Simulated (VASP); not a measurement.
VASP runs on CsPbCl3 (space group Pm-3m) share one base input (HSE06 screened hybrid, plane waves, VASP's PBE PAW potentials (set 64)) and change the settings named in each case.

### POSCAR
```
CsPbCl3
5.6167940
  1.0000000000   0.0000000000   0.0000000000
  0.0000000000   1.0000000000   0.0000000000
  0.0000000000   0.0000000000   1.0000000000
Cs Pb Cl
1 1 3
Direct
  0.0000000000   0.0000000000   0.0000000000
  0.5000000000   0.5000000000   0.5000000000
  0.0000000000   0.5000000000   0.5000000000
  0.5000000000   0.0000000000   0.5000000000
  0.5000000000   0.5000000000   0.0000000000
```

### KPOINTS
```
Automatic mesh
0
Gamma
5 5 5
0 0 0
```

INCAR:
```
SYSTEM=CsPbCl3
PREC=Accurate; ENCUT=300; LREAL=.FALSE.
LASPH=.TRUE.; ISYM=3
EDIFF=1E-6; NELM=100; ALGO=Normal
LMAXMIX=4
ISMEAR=0; SIGMA=0.01
GGA=PE; LHFCALC=.TRUE.; AEXX=0.25
HFSCREEN=0.2; PRECFOCK=Fast
ISIF=2
LWAVE=.FALSE.; LCHARG=.FALSE.
```

POTCAR, in this order: Cs_sv Pb_d Cl (PBE.64 set). Program: vasp_std.

| change | E(σ→0) (eV/atom) | pressure (GPa) |
|---|---|---|
| base run | -4.1832 | 0.80 |
| AEXX removed, HFSCREEN removed, ISYM removed, LHFCALC removed, PRECFOCK removed | -3.5028 | … |
| HFRCUT = -1, HFSCREEN removed | -4.5060 | 0.80 |
| KPOINTS 2×2×2 Γ-centred mesh | -4.0800 | 2.06 |
| KPOINTS 3×3×3 Γ-centred mesh | -4.1996 | 0.56 |
| KPOINTS 4×4×4 Γ-centred mesh | -4.1786 | 0.91 |
| ENCUT = 180 | -4.0613 | -21.05 |
| KPOINTS 4×4×4 Γ-centred mesh | -4.1786 | 0.91 |

Task: Fill in the missing entries.

Result: 
- AEXX removed, HFSCREEN removed, ISYM removed, LHFCALC removed, PRECFOCK removed, pressure (GPa): 1.22

Energies of different potentials or functionals have different zeros.  Unless said otherwise, spin-orbit coupling is left out, though it shifts the bands of the heavy elements here.

Left out are runs that ran out of time, are held back, or changed the cell or the kind of run, fixed moments of cells without a moment, rows past the twelfth, gaps on odd meshes, pressures of charged cells and columns that move by less than the noise.

The structure comes from a computed database's CsPbCl3 entry; how it stands against other phases isn't given here. The cell was not relaxed at this level, its lattice was scaled by up to 2.5 %.
